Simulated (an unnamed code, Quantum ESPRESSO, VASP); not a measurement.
One structure in several programs: NiPbF6 (P1, 8 atoms in the cell)

Self-consistent single point, at a second geometry (atoms moved at random). First geometry:

```yaml
crystal:
  lattice:
    - [2.58187, 1.49064, 4.80734]
    - [-2.58187, 1.49064, 4.80734]
    - [0.00000, -2.98129, 4.80734]
  atoms:
    - { symbol: Ni, position: [0.00000, 0.00000, 0.00000] }
    - { symbol: Pb, position: [0.50000, 0.50000, 0.50000] }
    - { symbol: F, position: [0.39328, 0.08912, 0.76111] }
    - { symbol: F, position: [0.60672, 0.91088, 0.23889] }
    - { symbol: F, position: [0.76111, 0.39328, 0.08912] }
    - { symbol: F, position: [0.23889, 0.60672, 0.91088] }
    - { symbol: F, position: [0.08912, 0.76111, 0.39328] }
    - { symbol: F, position: [0.91088, 0.23889, 0.60672] }
```
Second geometry:
```yaml
crystal:
  lattice:
    - [2.58187, 1.49064, 4.80734]
    - [-2.58187, 1.49064, 4.80734]
    - [0.00000, -2.98129, 4.80734]
  atoms:
    - { symbol: Ni, position: [0.98940, 0.99796, 0.01292] }
    - { symbol: Pb, position: [0.49272, 0.51857, 0.49488] }
    - { symbol: F, position: [0.39883, 0.07746, 0.76062] }
    - { symbol: F, position: [0.60948, 0.90928, 0.23697] }
    - { symbol: F, position: [0.75267, 0.40344, 0.09426] }
    - { symbol: F, position: [0.24285, 0.60011, 0.91342] }
    - { symbol: F, position: [0.10398, 0.75004, 0.38813] }
    - { symbol: F, position: [0.91007, 0.24315, 0.59881] }
```
(The runs at both geometries started spin-polarised and ended ferromagnetic, with the moment mostly on Ni.)

Shared settings, as the unnamed code writes them: kpoints.mp_grid.grid = 3 3 3; scf.occupations.method = fermi_dirac; scf.occupations.width = 0.02 eV. Potentials and cutoffs stand in the table.

| code | model | ΔF from the first geometry (meV/atom) | pressure (GPa) | largest force (eV/Å) | gap on the mesh (eV) | size of the net moment (μB/atom) | cutoff |
|---|---|---|---|---|---|---|---|
| VASP | PBEsol, VASP's PBE PAW potentials (set 64) | 25.8 | -13.50 | 1.959 | 0.414 | 0.25 | 400 eV |
| unnamed code | PBEsol, PAW files made with PBE | 25.6 | -3.79 | 1.936 | – | 0.25 | default |
| Quantum ESPRESSO | PBEsol, PseudoDojo standard norm-conserving (PBESOL) pseudopotentials | 25.5 | -3.64 | 1.932 | 0.339 | 0.25 | 100 Ry |

Size of the force on each atom (eV/Å): Sizes of forces hide their directions.

| code | Ni1 | Pb2 | F3 | F4 | F5 | F6 | F7 | F8 |
|---|---|---|---|---|---|---|---|---|
| VASP | 1.021 | 1.959 | 0.812 | 0.688 | 0.706 | 0.550 | 1.037 | 0.600 |
| unnamed code | 1.021 | 1.936 | 0.808 | 0.684 | 0.699 | 0.538 | 1.022 | 0.595 |
| Quantum ESPRESSO | 1.019 | 1.932 | 0.818 | 0.675 | 0.695 | 0.536 | 1.008 | 0.599 |

A dash marks a value that a program does not give, or that is left out as unsure.

No gap is tabulated for the unnamed code: it is not read from that output, or partly filled or unconverged empty levels leave it unsure.

Gaps are read on the mesh.

On the unnamed code's run: spin-orbit coupling is off. With one magnetic atom in the cell only a parallel order is possible.

The spread over the programs that give each value: ΔF from the first geometry within 0.3 meV/atom; pressure within 9.86 GPa; largest force within 0.027 eV/Å; gap on the mesh within 0.075 eV; size of the net moment within 0.00 μB/atom.

The unnamed code's pressure is given at a fixed set of plane waves, as the other plane-wave codes print theirs; with its correction for the finite basis it is -3.36 GPa (the shift of 0.44 GPa shows how far the cutoff is from converged). In the pressure, VASP (by 9.70) lies more than 1 GPa from the median of the plane-wave programs.

The shared mesh is coarse (it stands for a supercell whose shortest vector is 15 Å), so the values are not converged in it.

VASP's run is marked for a possible Pulay error in its stress at this cutoff; no cutoff test was made.

The starting cell comes from a database of computed structures (which also holds hypothetical and non-ambient phases and stackings), without a prior relaxation at this level. Its lattice was rescaled by a random factor within 2.5 % of one. For this run, on top of that: atoms moved at random.

Left out of this page: GPAW and SIESTA (not drawn, or without a comparable value); CP2K (unsound by tests on forces, stress, charge or solver warnings).

Keys are those of the unnamed code.
